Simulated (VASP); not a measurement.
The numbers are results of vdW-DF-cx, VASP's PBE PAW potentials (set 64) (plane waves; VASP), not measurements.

Input for VASP

### KPOINTS
```
Automatic mesh
0
Gamma
5 5 5
0 0 0
```

### POSCAR
```
K2S
7.3040920
  0.0000000000   0.4999999817   0.4999999817
  0.4999999817   0.0000000000   0.4999999817
  0.4999999817   0.4999999817   0.0000000000
K S
2 1
Cart
  0.2499999909   0.2499999909   0.2499999909
  0.7499999726   0.7499999726   0.7499999726
  0.4999999817   0.0000000000   0.4999999817
```

### INCAR
```
! general
SYSTEM   = K2S
PREC     = Accurate
ENCUT    = 520
LREAL    = .FALSE.   ! projection in real space or not
LASPH    = .TRUE.   ! aspherical one-centre terms

! electronic loop
EDIFF    = 1E-7   ! SCF stop (eV)
NELM     = 100
ALGO     = Normal   ! blocked Davidson

! smearing
ISMEAR   = 0
SIGMA    = 0.05   ! width (eV)

! functional
GGA      = CX
LUSE_VDW = .TRUE.
AGGAC    = 0.0

! ions
ISIF     = 2

! output
LWAVE    = .FALSE.
LCHARG   = .FALSE.
```

POTCAR, in this order: K_sv S (PBE.64 set). Program: vasp_std.

### Question
What will the output report for the number of irreducible k-points (NKPTS), largest plane-wave count, number of space-group operations, FFT grid (NGX, NGY, NGZ)?

### Answer

The number of irreducible k-points (NKPTS) comes out as 10 and the largest plane-wave count comes out as 2685. The number of space-group operations comes out as 48 and the FFT grid (NGX, NGY, NGZ) comes out as 40 × 40 × 40.

The compound is K2S in the antifluorite structure. This cell is one point of a volume scan, at 0.97 of the reference volume.
